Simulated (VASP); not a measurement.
A hop in Ru (hcp): Ta adatom between hollow sites of the close-packed face, in a supercell of 28 atoms. Nudged elastic band with 3 images between relaxed ends, without a climbing image, so the barrier is a lower bound. Method: PBE GGA, VASP's PBE PAW potentials (set 64) (plane waves; VASP). Numerical set-up: PREC = Normal, LREAL = Auto, ISYM = 0, 400 eV cut-off, 2×2×1 Monkhorst-Pack mesh, first-order Methfessel-Paxton smearing of 0.10 eV, potentials Ru Ta.

The cell holds a wide vacuum, so values per volume refer to the whole cell.

First end (POSCAR):

```
Ru27Ta
1.0
     8.148031    0.000000    0.000000
     4.074015    7.056402    0.000000
     0.000000    0.000000   20.406646
Ru Ta
27 1
Direct
     0.999205    0.999205    0.450235
     0.334408    0.999456    0.450130
     0.665772    0.002051    0.451561
     0.999456    0.334408    0.450130
     0.333731    0.333731    0.451588
     0.665881    0.333662    0.451639
     0.002051    0.665772    0.451561
     0.333662    0.665881    0.451639
     0.665472    0.665472    0.451565
     0.891770    0.220993    0.550685
     0.220812    0.220812    0.550681
     0.555263    0.222650    0.551685
     0.889081    0.555356    0.553271
     0.222650    0.555263    0.551685
     0.555224    0.555224    0.551758
     0.888951    0.888950    0.553224
     0.220993    0.891770    0.550685
     0.555356    0.889081    0.553271
     0.000513    0.000512    0.653615
     0.332620    0.000379    0.653769
     0.668227    0.997029    0.654732
     0.000379    0.332620    0.653769
     0.330161    0.330160    0.657182
     0.672467    0.330569    0.657348
     0.997029    0.668227    0.654732
     0.330568    0.672469    0.657349
     0.668306    0.668306    0.654719
     0.444440    0.444441    0.743725
```

Last end:

```
Ru27Ta
1.0
     8.148031    0.000000    0.000000
     4.074015    7.056402    0.000000
     0.000000    0.000000   20.406646
Ru Ta
27 1
Direct
     1.001398    1.001398    0.450501
     0.332502    1.001358    0.450928
     0.664174    0.001325    0.450400
     1.001358    0.332502    0.450929
     0.332579    0.332578    0.450936
     0.666006    0.335040    0.452140
     0.001325    0.664173    0.450400
     0.335040    0.666007    0.452140
     0.665879    0.665879    0.452250
     0.890084    0.221381    0.551646
     0.222116    0.222116    0.554210
     0.555143    0.221460    0.551530
     0.890413    0.555026    0.551645
     0.221461    0.555143    0.551530
     0.555428    0.555428    0.552220
     0.888835    0.888841    0.551652
     0.221382    0.890083    0.551646
     0.555026    0.890412    0.551646
    -0.001158   -0.001158    0.653549
     0.332015    0.002698    0.654741
     0.668751    0.998904    0.653646
     0.002698    0.332015    0.654741
     0.331871    0.331872    0.654747
     0.670553    0.325555    0.657365
     0.998904    0.668750    0.653646
     0.325555    0.670553    0.657366
     0.670626    0.670626    0.657203
     0.555592    0.555593    0.742583
```

**Question.** Predict the energy profile and the barrier.

**Answer.** 
```tsv
image	path length (Å)	E − E(first end) (eV)
0	0.00	0.000
1	0.41	0.072
2	0.81	0.070
3	1.23	-0.178
4	1.64	-0.319
```
The highest image is number 1 (counting the first end as 0), 0.41 Å along the path. The barrier is 0.07 eV forward and 0.39 eV back; the ends differ by -0.32 eV.

The cell is a thin slab with vacuum, built from Ru (hcp): Ta adatom between hollow sites of the close-packed face.
